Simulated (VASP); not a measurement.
These are PBE GGA, VASP's PBE PAW potentials (set 64) (plane waves; VASP) values and carry that method's errors.

A VASP calculation is set up with these files.

INCAR:
```
EDIFF = 1E-6
NELM = 100
LCHARG = .FALSE.
ISMEAR = 0
ALGO = Normal
LASPH = .TRUE.   ! aspherical one-centre terms
ISIF = 3   ! ions, shape and volume
SIGMA = 0.05
IBRION = 2   ! conjugate gradients
LMAXMIX = 4   ! l cut-off of mixed one-centre charges
ENCUT = 400   ! plane-wave cut-off (eV)
EDIFFG = -0.01
PREC = Accurate
LREAL = .FALSE.   ! projection in real space or not
LWAVE = .FALSE.
SYSTEM = CdTe
NSW = 60
GGA = PE   ! PBE
```

File KPOINTS:
```
kpoints
0
gamma
  6 6 6
```

**POSCAR**
```
CdTe
1
   -0.0000000000     3.3023010368     3.3023010368
    3.3023010368     0.0000000000     3.3023010368
    3.3023010368     3.3023010368    -0.0000000000
Cd Te
1 1
Direct
  0.0000000000   0.0000000000   0.0000000000
  0.2500000000   0.2500000000   0.2500000000
```

POTCAR, in this order: Cd Te (PBE.64 set). Program: vasp_std.

Output of the run:

**OSZICAR**
```
       N       E                     dE             d eps       ncg     rms          rms(c)
DAV:   1     0.903860763384E+02    0.90386E+02   -0.71317E+03   416   0.958E+02
DAV:   2    -0.140682262389E+01   -0.91793E+02   -0.89035E+02   491   0.254E+02
DAV:   3    -0.500585758874E+01   -0.35990E+01   -0.35951E+01   486   0.536E+01
DAV:   4    -0.504096159748E+01   -0.35104E-01   -0.35103E-01   599   0.463E+00
DAV:   5    -0.504105070150E+01   -0.89104E-04   -0.89104E-04   486   0.214E-01    0.521E+00
DAV:   6    -0.481866691058E+01    0.22238E+00   -0.46524E-01   471   0.858E+00    0.428E+00
DAV:   7    -0.480309095023E+01    0.15576E-01   -0.11710E-01   466   0.247E+00    0.168E+00
DAV:   8    -0.480387858363E+01   -0.78763E-03   -0.10114E-02   426   0.137E+00    0.482E-01
DAV:   9    -0.480421963084E+01   -0.34105E-03   -0.99667E-04   466   0.356E-01    0.105E-01
DAV:  10    -0.480428913369E+01   -0.69503E-04   -0.12712E-04   456   0.117E-01    0.516E-02
DAV:  11    -0.480433420134E+01   -0.45068E-04   -0.86741E-05   434   0.640E-02    0.350E-02
DAV:  12    -0.480433314542E+01    0.10559E-05   -0.32713E-06   468   0.159E-02    0.201E-02
DAV:  13    -0.480433299698E+01    0.14845E-06   -0.56978E-07   318   0.420E-03
   1 F= -.48043330E+01 E0= -.48043330E+01  d E =-.480433E+01
       N       E                     dE             d eps       ncg     rms          rms(c)
DAV:   1    -0.480478908891E+01   -0.45594E-03   -0.92547E-03   461   0.125E+00    0.158E-01
DAV:   2    -0.480439771683E+01    0.39137E-03   -0.10667E-03   451   0.507E-01    0.518E-02
DAV:   3    -0.480435478781E+01    0.42929E-04   -0.10340E-04   441   0.110E-01    0.439E-02
DAV:   4    -0.480434578341E+01    0.90044E-05   -0.10811E-05   451   0.259E-02    0.829E-03
DAV:   5    -0.480434487690E+01    0.90651E-06   -0.11876E-06   213   0.147E-02
   2 F= -.48043449E+01 E0= -.48043449E+01  d E =-.118799E-04
```

OUTCAR:
```
------------------------ aborting loop because EDIFF is reached ----------------------------------------
  FORCE on cell =-STRESS in cart. coord.  units (eV):
  Direction    XX          YY          ZZ          XY          YZ          ZX
  --------------------------------------------------------------------------------------
  Total       -0.0060900     -0.0060900     -0.0060900     -0.0000000     -0.0000000     -0.0000000
  in kB       -0.1352506     -0.1352506     -0.1352506     -0.0000000     -0.0000000     -0.0000000
  external PRESSURE =      -0.1352506 kB  Pullay stress =       0.0000000 kB
  volume of cell :       72.14
      direct lattice vectors                 reciprocal lattice vectors
     0.000000000  3.304096257  3.304096257    -0.151327310  0.151327310  0.151327310
     3.304096257  0.000000000  3.304096257     0.151327310 -0.151327310  0.151327310
     3.304096257  3.304096257  0.000000000     0.151327310  0.151327310 -0.151327310
  FREE ENERGIE OF THE ION-ELECTRON SYSTEM (eV)
  ---------------------------------------------------
  free  energy   TOTEN  =        -4.8043448769 eV

  energy  without entropy=       -4.8043448769  energy(sigma->0) =       -4.80434488

 reached required accuracy - stopping structural energy minimisation
```
(Selected blocks of OUTCAR.)

CONTCAR:
```
CdTe
   1.00000000000000
     0.0000000000000000    3.3040962565313943    3.3040962565313943
     3.3040962565313943    0.0000000000000000    3.3040962565313943
     3.3040962565313943    3.3040962565313943    0.0000000000000000
  Cd              Te
     1     1
Direct
     1.0000000000000000    1.0000000000000000    1.0000000000000000
     0.2500000000000000    0.2500000000000000    0.2500000000000000
```

The compound is CdTe in the zinc blende structure. This run relaxes it. Symmetry was kept, so distortions that lower it aren't found. The start is the result of an earlier pass.
